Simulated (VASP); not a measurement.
VASP input:

**KPOINTS**
```
Automatic mesh
0
Gamma
5 5 3
0 0 0
```

INCAR:
```
SYSTEM = MgI2
PREC = Accurate
ENCUT = 400
EDIFF = 1E-6
NELM = 100
ALGO = Normal
LREAL = .FALSE.
LASPH = .TRUE.
ISMEAR = 0
SIGMA = 0.05
GGA = PE
LMAXMIX = 4
LWAVE = .FALSE.
LCHARG = .FALSE.
ISIF = 2
IBRON = 2
NSW = 10
POTIM = 0.5
ISYM = 0
```

### POSCAR
```
MgI2
1
    2.1165000000    -3.6658850000     0.0000000000
    2.1165000000     3.6658850000     0.0000000000
    0.0000000000     0.0000000000     6.9972000000
Mg I
1 2
Direct
  0.0215290532   0.0351683245   0.0000000000
  0.3333330000   0.6666670000   0.2420000000
  0.6666670000   0.3333330000   0.7580000000
```

POTCAR, in this order: Mg I (PBE.64 set). Program: vasp_std.

Q: Does this input run properly? What does VASP do?

A: There is a fault: IBRION is misspelt, so VASP ignores the line and takes its default. The run ends without an error. Against the sound run, the energy per atom (σ→0) increases by 0.008 eV/atom; the pressure falls by 0.45 GPa; the largest force rises by 0.231 eV/Å.

### standard output
```
...
DAV:  11    -0.769055041601E+01   -0.48289E-05   -0.18057E-05  1068   0.324E-02    0.255E-02
DAV:  12    -0.769055126951E+01   -0.85351E-06   -0.13092E-06   824   0.867E-03
      1 T=     0. E= -.76905503E+01 F= -.76905513E+01 E0= -.76905513E+01  EK= 0.94912E-06 SP= 0.00E+00 SK= 0.00E+00
 bond charge predicted
       N       E                     dE             d eps       ncg     rms          rms(c)
DAV:   1    -0.769055912375E+01   -0.87077E-05   -0.20030E-07   640   0.338E-03    0.327E-03
DAV:   2    -0.769055916643E+01   -0.42679E-07   -0.41250E-08   552   0.182E-03
      2 T=     0. E= -.76905507E+01 F= -.76905592E+01 E0= -.76905592E+01  EK= 0.84186E-05 SP= 0.00E+00 SK= 0.00E+00
Information: wavefunction orthogonal band   12  0.5213
 bond charge predicted
 prediction of wavefunctions
       N       E                     dE             d eps       ncg     rms          rms(c)
DAV:   1    -0.769057414700E+01   -0.15023E-04   -0.14922E-07   580   0.303E-03    0.352E-04
DAV:   2    -0.769057414734E+01   -0.34322E-09   -0.18328E-08   560   0.114E-03
      3 T=     0. E= -.76905508E+01 F= -.76905741E+01 E0= -.76905741E+01  EK= 0.23381E-04 SP= 0.00E+00 SK= 0.00E+00
 bond charge predicted
 prediction of wavefunctions
       N       E                     dE             d eps       ncg     rms          rms(c)
DAV:   1    -0.769059659214E+01   -0.22445E-04   -0.43591E-07   532   0.441E-03    0.306E-04
DAV:   2    -0.769059659503E+01   -0.28836E-08   -0.44902E-08   524   0.155E-03
      4 T=     0. E= -.76905508E+01 F= -.76905966E+01 E0= -.76905966E+01  EK= 0.45822E-04 SP= 0.00E+00 SK= 0.00E+00
 bond charge predicted
 prediction of wavefunctions
       N       E                     dE             d eps       ncg     rms          rms(c)
DAV:   1    -0.769062650367E+01   -0.29912E-04   -0.77987E-07   620   0.579E-03    0.297E-04
DAV:   2    -0.769062651015E+01   -0.64788E-08   -0.77366E-08   516   0.206E-03
      5 T=     0. E= -.76905508E+01 F= -.76906265E+01 E0= -.76906265E+01  EK= 0.75725E-04 SP= 0.00E+00 SK= 0.00E+00
 bond charge predicted
 prediction of wavefunctions
       N       E                     dE             d eps       ncg     rms          rms(c)
DAV:   1    -0.769066386080E+01   -0.37357E-04   -0.12262E-06   652   0.724E-03    0.390E-04
DAV:   2    -0.769066387129E+01   -0.10487E-07   -0.12037E-07   512   0.259E-03
      6 T=     0. E= -.76905508E+01 F= -.76906639E+01 E0= -.76906639E+01  EK= 0.11307E-03 SP= 0.00E+00 SK= 0.00E+00
 bond charge predicted
 prediction of wavefunctions
       N       E                     dE             d eps       ncg     rms          rms(c)
DAV:   1    -0.769070863854E+01   -0.44778E-04   -0.17840E-06   704   0.869E-03    0.489E-04
DAV:   2    -0.769070865333E+01   -0.14794E-07   -0.16319E-07   508   0.303E-03
      7 T=     1. E= -.76905508E+01 F= -.76907087E+01 E0= -.76907087E+01  EK= 0.15782E-03 SP= 0.00E+00 SK= 0.00E+00
 bond charge predicted
 prediction of wavefunctions
       N       E                     dE             d eps       ncg     rms          rms(c)
DAV:   1    -0.769076082125E+01   -0.52183E-04   -0.25688E-06   996   0.101E-02    0.986E-04
DAV:   2    -0.769076083046E+01   -0.92152E-08   -0.86617E-08   516   0.230E-03
      8 T=     1. E= -.76905509E+01 F= -.76907608E+01 E0= -.76907608E+01  EK= 0.20998E-03 SP= 0.00E+00 SK= 0.00E+00
 bond charge predicted
 prediction of wavefunctions
       N       E                     dE             d eps       ncg     rms          rms(c)
DAV:   1    -0.769082035309E+01   -0.59532E-04   -0.30320E-06   988   0.112E-02    0.952E-04
DAV:   2    -0.769082036487E+01   -0.11779E-07   -0.10801E-07   512   0.247E-03
      9 T=     1. E= -.76905509E+01 F= -.76908204E+01 E0= -.76908204E+01  EK= 0.26950E-03 SP= 0.00E+00 SK= 0.00E+00
 bond charge predicted
 prediction of wavefunctions
       N       E                     dE             d eps       ncg     rms          rms(c)
DAV:   1    -0.769088720391E+01   -0.66851E-04   -0.38456E-06   984   0.127E-02    0.101E-03
DAV:   2    -0.769088721903E+01   -0.15125E-07   -0.13914E-07   536   0.279E-03
     10 T=     1. E= -.76905509E+01 F= -.76908872E+01 E0= -.76908872E+01  EK= 0.33635E-03 SP= 0.00E+00 SK= 0.00E+00
 bond charge predicted
 prediction of wavefunctions
 wavefunctions rotated
```

File OUTCAR:
```
------------------------ aborting loop because EDIFF is reached ----------------------------------------
  FORCE on cell =-STRESS in cart. coord.  units (eV):
  Direction    XX          YY          ZZ          XY          YZ          ZX
  --------------------------------------------------------------------------------------
  Total       -0.2453559     -0.2959654     -0.0466762      0.0258848      0.0585265      0.0590936
  in kB       -3.6203935     -4.3671708     -0.6887385      0.3819475      0.8635984      0.8719664
  external PRESSURE =      -2.8921009 kB  Pullay stress =       0.0000000 kB
  kinetic pressure (ideal gas correction) =      0.00 kB
  total pressure  =     -2.89 kB
  Total+kin.    -3.614      -4.366      -0.687       0.385       0.864       0.872
  volume of cell :      108.58
      direct lattice vectors                 reciprocal lattice vectors
     2.116500000 -3.665885000  0.000000000     0.236239074 -0.136392713  0.000000000
     2.116500000  3.665885000  0.000000000     0.236239074  0.136392713  0.000000000
     0.000000000  0.000000000  6.997200000     0.000000000  0.000000000  0.142914309
 POSITION                                       TOTAL-FORCE (eV/Angst)
 -----------------------------------------------------------------------------------
      0.11902      0.04959      6.99717        -0.217543     -0.090644     -0.006047
      2.11661      1.22201      1.69317         0.126127      0.062542     -0.183390
      2.11658     -1.22194      5.30404         0.091324      0.028065      0.189423
 -----------------------------------------------------------------------------------
    total drift:                               -0.000092     -0.000037     -0.000014
  FREE ENERGIE OF THE ION-ELECTRON SYSTEM (eV)
  ---------------------------------------------------
  free  energy   TOTEN  =        -7.6908872190 eV

  energy  without entropy=       -7.6908872190  energy(sigma->0) =       -7.69088722
  ENERGY OF THE ELECTRON-ION-THERMOSTAT SYSTEM (eV)
  ---------------------------------------------------
% ion-electron   TOTEN  =        -7.690887  see above
  kinetic energy EKIN   =         0.000336
  kin. lattice  EKIN_LAT=         0.000000  (temperature    1.30 K)
  nose potential ES     =         0.000000
  nose kinetic   EPS    =         0.000000
  ---------------------------------------------------
  total energy   ETOTAL =        -7.690551 eV
```
(Selected blocks of OUTCAR.)

To mend it, set IBRION = 2, set NSW = 40, set EDIFFG = -0.01, remove IBRON, remove POTIM, remove ISYM.

The mended run (PBE GGA, plane waves, VASP's PBE PAW potentials (set 64)) converges, and its OSZICAR ends with
```
  10 F= -.77156142E+01 E0= -.77156142E+01  d E =-.383249E-04
```

The compound is MgI2 in the 1T layered structure. The cell was not relaxed at this level, atoms are displaced from their ideal sites.
